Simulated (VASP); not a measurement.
A convergence study with VASP on TlBr (CsCl type): a few settings are varied, all else stays as given below, so the limit is that of these other settings. The cell's lengths are 1 % over those of the tabulated start and one atom is moved, so it is off equilibrium.

```xyz
2
Lattice="4.0299 0.0000 0.0000 0.0000 4.0299 0.0000 0.0000 0.0000 4.0299" Properties=species:S:1:pos:R:3 pbc="T T T"
Tl     0.0000     0.0000     0.0000
Br     2.0756     2.0149     2.0149
```

These are PBE GGA, VASP's PBE PAW potentials (set 64) (plane waves; VASP 6.6.1) values and carry that method's errors. The last row used: LREAL = Auto, 600 eV cut-off, 5×5×5 Γ-centred mesh, Gaussian smearing of 0.050 eV, potentials Tl_d Br.

Unless said otherwise, spin-orbit coupling is left out, though it shifts the bands of the heavy elements here. Gaps are read on the run's mesh. Its odd division leaves out the zone boundary, where TlBr has its band edges, so the gaps here are larger than PBE's true gap and show only how little these settings shift them.

| setting | E (eV/atom) | pressure (GPa) | gap on the mesh (eV) | plane waves |
|---|---|---|---|---|
| ENCUT = 300, LREAL = .FALSE., PREC = Normal | -2.7731 | 0.09 | 2.634 | 792 |
| ENCUT = 400, LREAL = .FALSE., PREC = Normal | -2.7720 | 0.29 | 2.635 | 1213 |
| ENCUT = 500, LREAL = .FALSE., PREC = Normal | -2.7720 | 0.33 | 2.635 | 1679 |
| ENCUT = 600, LREAL = .FALSE., PREC = Normal | -2.7719 | 0.35 | 2.635 | 2203 |
| ENCUT = 500, LREAL = .FALSE., PREC = Accurate | -2.7720 | 0.33 | 2.635 | 1679 |
| ENCUT = 600, LREAL = .FALSE., PREC = Accurate | -2.7719 | 0.35 | 2.635 | 2203 |
| ENCUT = 300, LREAL = Auto, PREC = Normal | -2.7724 | 0.13 | 2.634 | 792 |
| ENCUT = 400, LREAL = Auto, PREC = Normal | -2.7724 | -0.18 | 2.635 | 1213 |
| ENCUT = 500, LREAL = Auto, PREC = Normal | -2.7729 | 0.27 | 2.635 | 1679 |
| ENCUT = 600, LREAL = Auto, PREC = Normal | -2.7730 | 0.34 | 2.635 | 2203 |
| ENCUT = 300, LREAL = Auto, PREC = Accurate | -2.7738 | 0.07 | 2.634 | 792 |
| ENCUT = 400, LREAL = Auto, PREC = Accurate | -2.7723 | 0.30 | 2.635 | 1213 |
| ENCUT = 500, LREAL = Auto, PREC = Accurate | -2.7724 | 0.32 | 2.635 | 1679 |
| ENCUT = 600, LREAL = Auto, PREC = Accurate | -2.7730 | 0.32 | 2.635 | 2203 |

Left out are rungs that failed or repeat a setting and relaxations that didn't move; long series are thinned to 24 rows.

The compound is TlBr in the CsCl type structure. The cell was not relaxed at this level, it is distorted from the ideal structure.
